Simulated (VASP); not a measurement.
Input of a VASP 6.6.1 run:

The input INCAR:

```
PREC = Accurate ; ENCUT = 520
EDIFF = 1E-6 ; ISMEAR = 0
SIGMA = 0.02 ; LREAL = F
LASPH = T ; NELM = 100
ALGO = Fast ; ISIF = 2
LWAVE = F ; LCHARG = F
LDIPOL = T ; IDIPOL = 3
DIPOL = 0.5 0.5 0.500 ; GGA = PE
IVDW = 12 ; NBANDS = 19
```

The input KPOINTS:

```
regular mesh
0
Gamma
  9 9 1
```

POSCAR

```
LaSeI
1.0
    4.3053149486      0.0000000000      0.0000000000
   -2.1526574743      3.7285121168      0.0000000000
    0.0000000000      0.0000000000     32.0000000000
La Se I
1 1 1
Direct
    0.0000000000      0.0000000000      0.5080474119
    0.3333333333      0.6666666667      0.5546602111
    0.3333333333      0.6666666667      0.4372923770
```

Potentials or basis: VASP PAW PBE potentials, release 64 (La, Se, I).

Run with:

```console
$ cat potpaw_PBE.64/La/POTCAR potpaw_PBE.64/Se/POTCAR potpaw_PBE.64/I/POTCAR > POTCAR
$ mpirun -np 1 vasp_std > vasp.out
```

Question: Estimate the band gap on the k mesh.

Answer: 2.41 eV, direct.

Question: Predict the largest force.

Answer: 0.004 eV/Å.

Question: What does it give for the dispersion energy per atom?

Answer: -0.225 eV.

Forces on the atoms (eV/Å):
```
La   0.000  0.000  0.004
Se   0.000  0.000 -0.004
I    0.000  0.000 -0.001
```

Caveat: spin-orbit coupling is left out, which moves the levels of the heavy elements.

The PBE+D3(BJ) single point behind this (3 atoms in its input) took 6.2 min on one MPI rank of Intel Xeon 6975P-C (Granite Rapids). The host was shared with other jobs.
